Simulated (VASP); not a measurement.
A convergence study with VASP on BaTiO₃ (space group no. 221 when undisturbed): a few settings are varied, all else stays as given below, so the limit is that of these other settings. One atom is moved off its site, so that forces are finite.

```
CELL_PARAMETERS angstrom
      4.01200     0.00000     0.00000
      0.00000     4.01200     0.00000
      0.00000     0.00000     4.01200
ATOMIC_POSITIONS crystal
  Ba 0.00000 0.00000 0.01246
  Ti 0.50000 0.50000 0.50000
  O  0.50000 0.00000 0.50000
  O  0.00000 0.50000 0.50000
  O  0.50000 0.50000 0.00000
```

These are PBE GGA, VASP's PBE PAW potentials (set 64) (plane waves; VASP) values and carry that method's errors. The last row used: 400 eV cut-off, 6×6×6 Γ-centred mesh, Fermi-Dirac smearing of 0.020 eV, potentials Ba_sv Ti_sv O.

Unless said otherwise, spin-orbit coupling is left out, though it shifts the bands of the heavy elements here. Gaps are read on the run's mesh, which can miss a band edge. E is VASP's energy extrapolated to zero smearing (the mean of the free energy and the energy without entropy), not the free energy itself. SIGMA is the Fermi-Dirac width in eV.

```tsv
setting	E (eV/atom)	pressure (GPa)	largest force (eV/Å)	gap on the mesh (eV)	irreducible k-points
SIGMA = 1.0	-7.8800	5.70	0.303	2.748	40
SIGMA = 0.5	(withheld)	(withheld)	(withheld)	(withheld)	40
SIGMA = 0.2	(withheld)	(withheld)	0.321	(withheld)	40
SIGMA = 0.1	-8.0027	-2.07	0.321	1.738	40
SIGMA = 0.02	-8.0027	-2.07	0.321	1.738	40
```

Problem. Fill in the missing entries.

Solution. 
- SIGMA = 0.2, E (eV/atom): -8.0020
- SIGMA = 0.2, pressure (GPa): -2.08
- SIGMA = 0.2, gap on the mesh (eV): 1.745
- SIGMA = 0.5, E (eV/atom): -7.9705
- SIGMA = 0.5, pressure (GPa): -0.69
- SIGMA = 0.5, largest force (eV/Å): 0.318
- SIGMA = 0.5, gap on the mesh (eV): 1.967

VASP warned of too few bands at SIGMA = 1.0.

Left out are rungs that failed or repeat a setting and relaxations that didn't move; long series are thinned to 24 rows.

The structure is a typed BaTiO3 crystal (space group no. 221). The cell was not relaxed at this level, it is distorted from the ideal structure.
